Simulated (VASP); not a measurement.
Output of a VASP run:

File OUTCAR:
```
 ion  position               nearest neighbor table
   1  0.000  0.000  0.000-   2 2.49   2 2.49   2 2.49   2 2.49   2 2.49   2 2.49
   2  0.500  0.500  0.500-   1 2.49   1 2.49   1 2.49   1 2.49   1 2.49   1 2.49
  LATTYP: Found a face centered cubic cell.
 ALAT       =     4.9858435908
 Subroutine PRICEL returns:
 Original cell was already a primitive cell.
 Subroutine GETGRP returns: Found 48 space group operations
The static configuration has the point symmetry O_h .
The dynamic configuration has the point symmetry O_h .
 Subroutine INISYM returns: Found 48 space group operations
 Subroutine IBZKPT returns following result:
 Found     35 irreducible k-points:

 Following reciprocal coordinates:
            Coordinates               Weight
  0.000000  0.000000  0.000000      1.000000
  0.111111  0.000000  0.000000      8.000000
  0.222222  0.000000  0.000000      8.000000
  0.333333  0.000000  0.000000      8.000000
  0.444444  0.000000  0.000000      8.000000
  0.111111  0.111111  0.000000      6.000000
  0.222222  0.111111  0.000000     24.000000
  0.333333  0.111111  0.000000     24.000000
  0.444444  0.111111  0.000000     24.000000
 -0.444444  0.111111  0.000000     24.000000
 -0.333333  0.111111  0.000000     24.000000
 -0.222222  0.111111  0.000000     24.000000
 -0.111111  0.111111  0.000000     12.000000
  0.222222  0.222222  0.000000      6.000000
  0.333333  0.222222  0.000000     24.000000
  0.444444  0.222222  0.000000     24.000000
 -0.444444  0.222222  0.000000     24.000000
 -0.333333  0.222222  0.000000     24.000000
 -0.222222  0.222222  0.000000     12.000000
  0.333333  0.333333  0.000000      6.000000
  0.444444  0.333333  0.000000     24.000000
 -0.444444  0.333333  0.000000     24.000000
 -0.333333  0.333333  0.000000     12.000000
  0.444444  0.444444  0.000000      6.000000
 -0.444444  0.444444  0.000000     12.000000
  0.333333  0.222222  0.111111     24.000000
  0.444444  0.222222  0.111111     48.000000
 -0.444444  0.222222  0.111111     48.000000
  0.444444  0.333333  0.111111     24.000000
 -0.444444  0.333333  0.111111     48.000000
 -0.333333  0.333333  0.111111     48.000000
 -0.222222  0.333333  0.111111     24.000000
 -0.444444  0.444444  0.111111     24.000000
 -0.333333  0.444444  0.111111     24.000000
 -0.333333  0.444444  0.222222     24.000000
   k-points           NKPTS =     35   k-points in BZ     NKDIM =     35   number of bands    NBANDS=     11
   number of dos      NEDOS =    301   number of ions     NIONS =      2
   total plane-waves  NPLWV =  21952
   dimension x,y,z NGX =    28 NGY =   28 NGZ =   28
   dimension x,y,z NGXF=    56 NGYF=   56 NGZF=   56
   ions per type =               1   1
   PREC   = accura    normal or accurate (medium, high low for compatibility)
   ISTART =      0    job   : 0-new  1-cont  2-samecut
   ICHARG =      2    charge: 1-file 2-atom 10-const
   ISPIN  =      1    spin polarized calculation?
   LNONCOLLINEAR =      F non collinear calculations
   LSORBIT =      F    spin-orbit coupling
   INIWAV =      1    electr: 0-lowe 1-rand  2-diag
   ENCUT  =  520.0 eV  38.22 Ry    6.18 a.u.   6.56  6.56  6.56*2*pi/ulx,y,z
   NELM   =    100;   NELMIN=  2; NELMDL= -5     # of ELM steps
   EDIFF  = 0.1E-06   stopping-criterion for ELM
   LREAL  =      F    real-space projection
   NLSPLINE    = F    spline interpolate recip. space projectors
   LMAXMIX     =    6 max onsite mixed and CHGCAR
   VOSKOWN=      0    Vosko Wilk Nusair interpolation
   EDIFFG = 0.1E-05   stopping-criterion for IOM
   NSW    =      0    number of steps for IOM
   NBLOCK =      1;   KBLOCK =      1    inner block; outer block
   IBRION =     -1    ionic relax: 0-MD 1-quasi-New 2-CG
   NFREE  =      0    steps in history (QN), initial steepest desc. (CG)
   ISIF   =      2    stress and relaxation
   ISYM   =      2    0-nonsym 1-usesym 2-fastsym
   TEIN   =    0.0    initial temperature
   TEBEG  =    0.0;   TEEND  =   0.0 temperature during run
...
```

OSZICAR:
```
       N       E                     dE             d eps       ncg     rms          rms(c)
DAV:   1     0.945678004721E+02    0.94568E+02   -0.61899E+03   810   0.121E+03
DAV:   2    -0.474002545721E+01   -0.99308E+02   -0.93667E+02  1159   0.330E+02
DAV:   3    -0.140779153744E+02   -0.93379E+01   -0.91145E+01  1242   0.968E+01
DAV:   4    -0.142861821273E+02   -0.20827E+00   -0.20730E+00  1203   0.114E+01
DAV:   5    -0.142892581974E+02   -0.30761E-02   -0.30759E-02  1111   0.110E+00    0.163E+01
DAV:   6    -0.124190713269E+02    0.18702E+01   -0.12877E+01  1213   0.298E+01    0.163E+01
DAV:   7    -0.123481482802E+02    0.70923E-01   -0.49779E-01  1162   0.689E+00    0.978E+00
DAV:   8    -0.123755347128E+02   -0.27386E-01   -0.81706E-02  1200   0.391E+00    0.619E-01
DAV:   9    -0.123756584705E+02   -0.12376E-03   -0.40278E-03   971   0.594E-01    0.113E-01
DAV:  10    -0.123765981825E+02   -0.93971E-03   -0.12990E-03   860   0.375E-01    0.894E-02
DAV:  11    -0.123766232433E+02   -0.25061E-04   -0.80239E-05  1214   0.112E-01    0.308E-02
DAV:  12    -0.123766332349E+02   -0.99915E-05   -0.37585E-05   854   0.586E-02    0.217E-03
DAV:  13    -0.123766335963E+02   -0.36143E-06   -0.19693E-06  1138   0.155E-02    0.135E-03
DAV:  14    -0.123766337369E+02   -0.14060E-06   -0.19501E-07   923   0.423E-03    0.585E-04
DAV:  15    -0.123766337695E+02   -0.32573E-07   -0.56149E-08   484   0.292E-03
   1 F= -.12376634E+02 E0= -.12376634E+02  d E =-.421938E-14
```

### OUTCAR
```
------------------------ aborting loop because EDIFF is reached ----------------------------------------
  FORCE on cell =-STRESS in cart. coord.  units (eV):
  Direction    XX          YY          ZZ          XY          YZ          ZX
  --------------------------------------------------------------------------------------
  Total        0.6259026      0.6259026      0.6259026      0.0000000      0.0000000      0.0000000
  in kB       32.3639368     32.3639368     32.3639368      0.0000000      0.0000000      0.0000000
  external PRESSURE =      32.3639368 kB  Pullay stress =       0.0000000 kB
  volume of cell :       30.99
      direct lattice vectors                 reciprocal lattice vectors
     0.000000000  2.492921795  2.492921795    -0.200567864  0.200567864  0.200567864
     2.492921795  0.000000000  2.492921795     0.200567864 -0.200567864  0.200567864
     2.492921795  2.492921795  0.000000000     0.200567864  0.200567864 -0.200567864
  FREE ENERGIE OF THE ION-ELECTRON SYSTEM (eV)
  ---------------------------------------------------
  free  energy   TOTEN  =       -12.3766337695 eV

  energy  without entropy=      -12.3766337695  energy(sigma->0) =      -12.37663377
```
(Selected blocks of OUTCAR.)

**POSCAR**
```
EuO
1
    0.0000000000     2.4929217954     2.4929217954
    2.4929217954     0.0000000000     2.4929217954
    2.4929217954     2.4929217954     0.0000000000
Eu O
1 1
Direct
  0.0000000000   0.0000000000   0.0000000000
  0.5000000000   0.5000000000   0.5000000000
```

Write an INCAR and KPOINTS that could have produced this output.

One answer among several that fit: the input of the run itself, RPBE GGA, plane waves, VASP's PBE PAW potentials (set 64).

### KPOINTS
```
K-points
0
Gamma
 9 9 9
0 0 0
```

**INCAR**
```
ALGO = Normal
EDIFF = 1E-7
ENCUT = 520
GGA = RP
ISIF = 2
ISMEAR = 0
LASPH = T
LCHARG = F
LMAXMIX = 6
LREAL = F
LWAVE = F
NELM = 100
PREC = Accurate
SIGMA = 0.05
SYSTEM = EuO
```

POTCAR, in this order: Eu_2 O (PBE.64 set). Program: vasp_std.

The 4f electrons are frozen in the core of the lanthanide potential, so 4f levels, which can set the real gap, and their magnetism are missing.

The compound is EuO in the rock salt structure. This cell is one point of a volume scan, at 0.97 of the reference volume.
